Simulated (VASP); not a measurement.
# NbCr2 (P1) in VASP: single point with r2SCAN

Aim: the single point of NbCr2 with r2SCAN.

All numbers are computed with VASP 6.6.1; they aren't measurements. Logs are shortened: lines on timing, memory, paths and dates and some standing lists are left out, and cuts for length are marked.

## 1. The cell of the first run

The typed cell holds 6 atoms: a = 4.608 Å, b = 4.769 Å, c = 4.821 Å, α = 62.61°, β = 60.14°, γ = 62.14°.

## 2. Single point, r2SCAN

Contents of POSCAR:

```
NbCr2
1.0
    0.0075040000      3.3162950000      3.1995020000
    3.3943630000     -0.1394610000      3.3464670000
    3.3731410000      3.4420380000     -0.1182390000
Nb Cr
2 4
Direct
    0.9830940000      0.0181200000      0.9854480000
    0.2327740000      0.2399800000      0.2622300000
    0.6326310000      0.6281820000      0.6060580000
    0.1285620000      0.6308250000      0.6134280000
    0.6415010000      0.6126280000      0.1254010000
    0.5881050000      0.1704400000      0.6217390000
```

Contents of INCAR.step1:

```
PREC     = Accurate       # precision mode
ENCUT    = 520            # plane-wave cutoff, eV
ISMEAR   = -1             # smearing method
SIGMA    = 0.0809         # smearing width, eV
LREAL    = False          # projectors in reciprocal space
LASPH    = True           # aspherical terms in the spheres
NELM     = 80             # most SCF steps
NBANDS   = 46             # bands
GGA      = PE             # functional
ALGO     = Normal         # electronic algorithm
EDIFF    = 1E-4           # SCF threshold, eV
LWAVE    = True           # write WAVECAR
LCHARG   = False          # write CHGCAR
```

Contents of INCAR.step2:

```
PREC     = Accurate       # precision mode
ENCUT    = 520            # plane-wave cutoff, eV
EDIFF    = 1E-6           # SCF threshold, eV
ISMEAR   = -1             # smearing method
SIGMA    = 0.0809         # smearing width, eV
LREAL    = False          # projectors in reciprocal space
LASPH    = True           # aspherical terms in the spheres
NELM     = 80             # most SCF steps
ALGO     = Normal         # electronic algorithm
ISIF     = 2              # what is computed and relaxed
LWAVE    = False          # write WAVECAR
LCHARG   = True           # write CHGCAR
METAGGA  = R2SCAN         # meta-GGA
LMIXTAU  = True         
LELF     = True           # ELF
LVHAR    = True         
NBANDS   = 46             # bands
ISTART   = 1
```

Contents of KPOINTS:

```
Automatic mesh
0
Gamma
  5 5 5
  0.5 0 0.5
```

Potentials or basis: VASP PAW PBE potentials, release 64 (Nb_sv, Cr_pv).

On the command line:

```
cat potpaw_PBE.64/Nb_sv/POTCAR potpaw_PBE.64/Cr_pv/POTCAR > POTCAR
cp INCAR.step1 INCAR
mpirun -np 1 vasp_std > vasp.out
cp INCAR.step2 INCAR
mpirun -np 1 vasp_std > vasp.out
```

OUTCAR:

```text
PREC = Accurate
   ENCUT = 520
   EDIFF = 1E-6
   ISMEAR = -1
   LREAL = False
   LASPH = True
   NELM = 80
   ISIF = 2
   METAGGA = R2SCAN
   ISTART = 1

 ion  position               nearest neighbor table
   1  0.983  0.018  0.985-   6 2.69   5 2.69   5 2.74   6 2.77   4 2.79   3 2.81   4 2.83   3 2.84
                             2 2.85   2 2.86   3 2.87   2 2.89   6 2.92   4 2.96   5 2.96
   2  0.233  0.240  0.262-   5 2.68   6 2.68   3 2.70   4 2.74   6 2.75   6 2.78   4 2.80   5 2.82
                             1 2.85   1 2.86   3 2.87   5 2.87   1 2.89   4 2.96   3 2.97
   3  0.633  0.628  0.606-   6 2.25   4 2.30   4 2.31   5 2.33   5 2.49   6 2.53   2 2.70   1 2.81
                             1 2.84   2 2.87   1 2.87   2 2.97
   4  0.129  0.631  0.613-   6 2.23   3 2.30   3 2.31   5 2.36   5 2.37   6 2.61   2 2.74   1 2.79
                             2 2.80   1 2.83   1 2.96   2 2.96
   5  0.642  0.613  0.125-   3 2.33   6 2.34   4 2.36   4 2.37   3 2.49   6 2.66   2 2.68   1 2.69
                             1 2.74   2 2.82   2 2.87   1 2.96
   6  0.588  0.170  0.622-   4 2.23   3 2.25   5 2.34   3 2.53   4 2.61   5 2.66   2 2.68   1 2.69
                             2 2.75   1 2.77   2 2.78   1 2.92

  LATTYP: Found a triclinic cell.
 ALAT       =     4.8207557769
 B/A-ratio  =     1.4022852983
 C/A-ratio  =     0.9558896280
 COS(alpha) =     0.0031184380
 COS(beta)  =     0.4979532363
 COS(gamma) =     0.6981511821

  Lattice vectors:

 A1 = (  -3.3731410000,  -3.4420380000,   0.1182390000)
 A2 = (  -6.7600000000,   0.0137180000,  -0.0287260000)
 A3 = (  -0.0075040000,  -3.3162950000,  -3.1995020000)

Analysis of symmetry for initial positions (statically):
=====================================================================
 Subroutine PRICEL returns:
 Original cell was already a primitive cell.

 Routine SETGRP: Setting up the symmetry group for a
 triclinic supercell.

 Subroutine GETGRP returns: Found  1 space group operations
 (whereof  1 operations were pure point group operations)
 out of a pool of  2 trial point group operations.

The static configuration has the point symmetry C_1 .

Analysis of symmetry for dynamics (positions and initial velocities):
=====================================================================
 Subroutine PRICEL returns:
 Original cell was already a primitive cell.

 Routine SETGRP: Setting up the symmetry group for a
 triclinic supercell.

 Subroutine GETGRP returns: Found  1 space group operations
 (whereof  1 operations were pure point group operations)
 out of a pool of  2 trial point group operations.

[... 113 lines left out ...]
   NFREE  =      0    steps in history (QN), initial steepest desc. (CG)
   ISIF   =      2    stress and relaxation
   ISYM   =      2    0-nonsym 1-usesym 2-fastsym
   POTIM  = 0.5000    time-step for ionic-motion
   TEBEG  =    0.0;   TEEND  =   0.0 temperature during run
   PSTRESS=    0.0 pullay stress
   NELECT =      74.0000    total number of electrons
   NUPDOWN=      -1.0000    fix difference up-down
   EMIN   =  10.00;   EMAX   =-10.00  energy-range for DOS
   EFERMI =   0.00;   METHOD = LEGACY
   ISMEAR =    -1;   SIGMA  =   0.08  broadening in eV -4-tet -1-fermi 0-gaus
   EFERMI_NEDOS =   21; number of points for ismear=-14 and -15
   IALGO  =     38    algorithm
   IMIX   =      4    mixing-type and parameters
     AMIX     =   0.40;   BMIX     =  1.00
     AMIX_MAG =   1.60;   BMIX_MAG =  1.00
  volume/ion in A,a.u.               =      12.93        87.24
  Fermi-wavevector in a.u.,A,eV,Ry     =   1.611617  3.045514 35.338520  2.597308
  Thomas-Fermi vector in A             =   2.706978
   LORBIT       =      0    0 simple, 1 ext, 2 COOP (PROOUT), +10 PAW based schemes
   METAGGA = R2SCAN    functional components
   LHFCALC =     F    Hartree Fock is set to
   AEXX    =    0.0000 exact exchange contribution
   IVDW    =     0    specifies the selected vdW correction
   LEPSILON=     F    determine dielectric tensor
   LRPA    =     F    only Hartree local field effects (RPA)
 non-spin polarized calculation
  energy-cutoff  :      520.00
  volume of cell :       77.57
 maximum number of plane-waves:      2115
 NGX is ok and might be reduce to    36
   NGX = 17   NGY = 17   NGZ = 17

 number of electron      74.0000007 magnetization

 Free energy of the ion-electron system (eV)
  ---------------------------------------------------
  ext. energy  EPLUGINS =         0.00000000
  ---------------------------------------------------
  free energy    TOTEN  =      -108.08371322 eV

  energy without entropy =     -107.96096280  energy(sigma->0) =     -108.02233801

 E-fermi :  11.9664     XC(G=0): -14.7494

 val. band max:       11.9530135191   @ k =   0.5000  -0.0000   0.1000
 cond. band min:      11.9686747912   @ k =  -0.1000   0.2000   0.1000
 fundamental gap:      0.0156612721
 Fermi energy:        11.9663785109

 k-point     1 :       0.1000   -0.0000    0.1000
  band No.  band energies     occupation
      1     -44.4853      2.00000
      2     -44.3070      2.00000
      3     -33.5753      2.00000
      4     -32.9577      2.00000
      5     -32.9215      2.00000
      6     -32.8865      2.00000
[... 1165 lines left out ...]
     45      13.9108      0.00000
     46      14.0828      0.00000

 [... further k-points ...]

------------------------ aborting loop because EDIFF is reached ----------------------------------------

  FORCE on cell =-STRESS in cart. coord.  units (eV):
  Direction    XX          YY          ZZ          XY          YZ          ZX
  --------------------------------------------------------------------------------------
  -------------------------------------------------------------------------------------
  Total        9.9201245      8.4766316     11.6761894      0.6700962      3.2772542     -0.7502387
  in kB      204.9069363    175.0906060    241.1796544     13.8412944     67.6939197    -15.4966929
  external PRESSURE =     207.0590656 kB  Pullay stress =       0.0000000 kB

 VOLUME and BASIS-vectors are now :
 -----------------------------------------------------------------------------
  energy-cutoff  :      520.00
  volume of cell :       77.57
      direct lattice vectors                 reciprocal lattice vectors
     0.007504000  3.316295000  3.199502000    -0.148289021  0.150703409  0.156691823
     3.394363000 -0.139461000  3.346467000     0.147035197 -0.139149465  0.143884055
     3.373141000  3.442038000 -0.118239000     0.148829215  0.139689659 -0.145137879

 POSITION                                       TOTAL-FORCE (eV/Angst)
 -----------------------------------------------------------------------------------
      3.39294      6.64965      3.08953        -0.267770      1.113677     -0.274186
      1.70086      1.64109      1.51684        -0.446449     -0.085150      1.310804
      4.18134      4.09646      4.05463         2.177438      0.495173      0.372255
      4.21139      2.44982      2.44984         1.300899     -1.230668     -0.334102
      2.50729      2.47360      4.08780        -0.255287     -2.522228      0.627708
      2.68016      4.06661      2.37850        -2.508831      2.229196     -1.702479
 -----------------------------------------------------------------------------------
    total drift:                               -0.000987      0.000158     -0.000813

  FREE ENERGIE OF THE ION-ELECTRON SYSTEM (eV)
  ---------------------------------------------------
  free  energy   TOTEN  =      -108.0837132230 eV

  energy  without entropy=     -107.9609628020  energy(sigma->0) =     -108.02233801
```

OUTCAR.step1:

```text
PREC = Accurate
   ENCUT = 520
   ISMEAR = -1
   LREAL = False
   LASPH = True
   NELM = 80
[... 1422 lines left out ...]
      4.21139      2.44982      2.44984         1.282595     -1.241473     -0.332621
      2.50729      2.47360      4.08780        -0.297896     -2.427828      0.639004
      2.68016      4.06661      2.37850        -2.418831      2.165907     -1.725584
 -----------------------------------------------------------------------------------
    total drift:                                0.007192     -0.004490      0.000070

  FREE ENERGIE OF THE ION-ELECTRON SYSTEM (eV)
  ---------------------------------------------------
  free  energy   TOTEN  =       -57.7089603878 eV

  energy  without entropy=      -57.5697052309  energy(sigma->0) =      -57.63933281
```

Run time: 14 min. Hardware: 1 thread of Intel Xeon Platinum 8488C (Sapphire Rapids), shared host; peak memory 0.33 GiB.

Results:

```yaml
Free_energy: -108.0837 eV
Pressure: 20.7 GPa
Largest_force: 3.763 eV/Å
Band_gap_on_the_k_mesh: zero (bands 37 and 38 overlap by 0.93 eV)
```

Forces on the atoms (eV/Å):
```
Nb  -0.268  1.114 -0.274
Nb  -0.446 -0.085  1.311
Cr   2.177  0.495  0.372
Cr   1.301 -1.231 -0.334
Cr  -0.255 -2.522  0.628
Cr  -2.509  2.229 -1.702
```

Caveat: the stress differs along the axes, from 18 to 24 GPa; the PAW data sets were made with another functional, which shifts forces and pressure a little; the run has no spin polarisation.
